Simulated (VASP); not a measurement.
```xyz
2
Lattice="0.0000 1.8066 1.8066 1.8066 0.0000 1.8066 1.8066 1.8066 0.0000" Properties=species:S:1:pos:R:3 pbc="T T T"
B      0.0000     0.0000     0.0000
N      0.9033     0.9033     0.9033
```

Method: r2SCAN meta-GGA, VASP's PBE PAW potentials (set 64) (plane waves; VASP). Run with 520 eV cut-off, 16×16×16 Γ-centred mesh, Gaussian smearing of 0.010 eV, potentials B N.

**Question.** Give the direction-averaged independent-particle dielectric function (no local fields, no excitons; fine structure, separate peaks included, carries the noise of the k-mesh).

**Answer.** 
| ħω (eV) | ε₁ | ε₂ |
|---|---|---|
| 0.00 | 4.41 | 0.00 |
| 0.70 | 4.42 | 0.00 |
| 1.50 | 4.46 | 0.00 |
| 2.20 | 4.51 | 0.00 |
| 3.00 | 4.59 | 0.00 |
| 3.80 | 4.72 | 0.00 |
| 4.50 | 4.86 | 0.00 |
| 5.30 | 5.07 | 0.00 |
| 6.00 | 5.32 | 0.00 |
| 6.80 | 5.70 | 0.00 |
| 7.60 | 6.24 | 0.00 |
| 8.30 | 6.95 | 0.00 |
| 9.10 | 8.41 | 0.00 |
| 9.80 | 10.41 | 3.26 |
| 10.60 | 10.58 | 4.25 |
| 11.40 | 8.88 | 9.03 |
| 12.10 | 7.72 | 17.09 |
| 12.90 | 0.79 | 16.33 |
| 13.60 | -2.99 | 10.33 |
| 14.40 | -2.67 | 4.95 |
| 15.20 | -0.93 | 8.83 |
| 15.90 | -4.24 | 5.28 |
| 16.70 | -1.78 | 5.93 |
| 17.50 | -2.41 | 6.49 |
ε₂ peaks at 11.5 eV (height 12.9), 12.1 eV (height 17.1), 12.7 eV (height 23.3), 13.2 eV (height 17.9), 15.5 eV (height 10.7); ε₁(0) averages 4.41, so the electronic refractive index below the gap tends to √4.41 = 2.10.

The compound is BN in the zinc blende structure. It was relaxed first.
